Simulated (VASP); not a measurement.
Data:

```xyz
8
Lattice="0.0000 2.2020 2.2020 2.2020 0.0000 2.2020 8.7820 8.7820 0.0262" Properties=species:S:1:pos:R:3 pbc="T T T"
Zr     0.0000     0.0000     0.0000
C      2.2761     2.2761     2.1280
C      4.4199     4.4199     2.1863
C      6.5642     6.5642     2.2440
C      8.7079     8.7079     2.3022
Ti     4.4472     4.4472     4.3609
Ti     4.3910     4.3910     0.0131
Ti     6.5368     6.5368     0.0693
```

Method: PBEsol GGA, VASP's PBE PAW potentials (set 64) (plane waves; VASP). Settings: 520 eV cut-off, 13×13×4 Γ-centred mesh, tetrahedra with Blöchl corrections, potentials Zr_sv C Ti_sv.

Q: Tabulate the total density of states (states/eV per cell) against energy (eV; zero at the valence-band maximum or, without a gap, the Fermi level).

A: 
```
E (eV) | DOS (states/eV)
    -9.93 | ############ 4.01
    -9.73 | ################ 5.43
    -9.63 | ################# 5.69
    -9.43 | ############### 5.17
    -9.22 | ############### 5.25
    -9.12 | ########## 3.39
    -8.92 | ###### 2.00
    -8.72 | ## 0.72
    -8.62 |  0.11
    -8.42 |  0.00
    -8.22 |  0.00
    -8.02 |  0.00
    -7.92 |  0.00
    -7.72 |  0.00
    -7.51 |  0.00
    -7.41 |  0.00
    -7.21 |  0.00
    -7.01 |  0.00
    -6.91 |  0.00
    -6.71 |  0.00
    -6.51 |  0.00
    -6.41 |  0.00
    -6.21 |  0.00
    -6.01 |  0.00
    -5.91 |  0.00
    -5.71 | # 0.25
    -5.50 | ## 0.71
    -5.40 | ### 0.88
    -5.20 | ### 1.14
    -5.00 | ##### 1.65
    -4.80 | ####### 2.37
    -4.70 | ######### 2.94
    -4.50 | ########### 3.91
    -4.30 | ############ 4.16
    -4.20 | ####### 2.24
    -4.00 | ############### 5.11
    -3.79 | ############ 4.24
    -3.69 | ######## 2.90
    -3.49 | ######### 3.17
    -3.29 | ############ 4.27
    -3.19 | ############### 5.20
    -2.99 | ############################## 10.3
    -2.79 | ############################# 10.1
    -2.69 | ############################ 9.73
    -2.49 | ############################# 10.1
    -2.29 | ############################## 10.1
    -2.19 | ############################ 9.42
    -1.98 | ################### 6.61
    -1.78 | ############### 5.17
    -1.68 | ############## 4.82
    -1.48 | ########### 3.77
    -1.28 | ########## 3.30
    -1.08 | ####### 2.49
    -0.98 | ####### 2.37
    -0.78 | ###### 2.20
    -0.58 | ##### 1.84
    -0.48 | #### 1.44
    -0.28 | ### 0.91
    -0.07 | ### 0.91
     0.03 | ### 1.17
     0.23 | #### 1.52
     0.43 | ##### 1.78
     0.53 | ##### 1.86
     0.73 | ####### 2.23
     0.93 | ####### 2.26
     1.03 | ######### 2.95
     1.23 | ######## 2.69
     1.44 | ########## 3.44
     1.53 | ########### 3.65
     1.74 | ########### 3.61
     1.94 | ########### 3.80
     2.14 | ############## 4.70
     2.24 | ############### 5.01
     2.44 | ################## 6.02
     2.64 | ################# 5.96
     2.74 | ################ 5.32
     2.94 | ######################### 8.71
```
The run held only 38 bands for 64 electrons, so the upper end of the table can miss states from higher bands, and the table stops where the computed bands run out, not at a gap.

Within 2 eV below the Fermi level the largest weight inside VASP's projection spheres is Ti d, then C p.

The structure was generated: Ti3ZrC4 was put into an ordered model structure (R-3m), which need not be its known phase. It was relaxed first.
